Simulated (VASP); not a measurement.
Here is the system:

```xyz
4
Lattice="4.0987 0.0000 0.0000 -2.0493 3.5495 0.0000 0.0000 0.0000 6.5905" Properties=species:S:1:pos:R:3 pbc="T T T"
Mg     0.0000     2.3664     6.5751
Mg     2.0493     1.1832     3.2799
Se     0.0000     2.3664     2.4868
Se     2.0493     1.1832     5.7821
```

The numbers are results of PBEsol GGA, VASP's PBE PAW potentials (set 64) (plane waves; VASP 6.6.1), not measurements. Settings: 500 eV cut-off, 6×6×4 Γ-centred mesh, Gaussian smearing of 0.050 eV, potentials Mg Se.

Energy and stress use the plane-wave basis of the starting cell.

Problem. The ions, cell shape and volume at an external pressure of 10.0 GPa are relaxed. What does this cell relax into?

Solution. 
```xyz
4
Lattice="4.2973 0.0000 0.0000 -2.1486 3.7216 0.0000 0.0000 0.0000 5.2839" Properties=species:S:1:pos:R:3 pbc="T T T"
Mg     0.0000     2.4811     4.9533
Mg     2.1486     1.2405     2.3114
Se     0.0000     2.4811     2.3121
Se     2.1486     1.2405     4.9540
```
Space group P6_3/mmc (194), at a tolerance of 0.03 Å.

Problem. How do energy and volume change from the first to the last step?

Solution. The energy (σ→0) changes by +78.8 meV/atom and the volume by -11.9 %, in 35 ionic steps.

The structure was generated: MgSe was put into the wurtzite type (P6_3mc), which need not be its known phase. This run relaxes it under an external pressure of 10 GPa. It ends in space group P6_3/mmc. Symmetry was kept, so distortions that lower it aren't found.
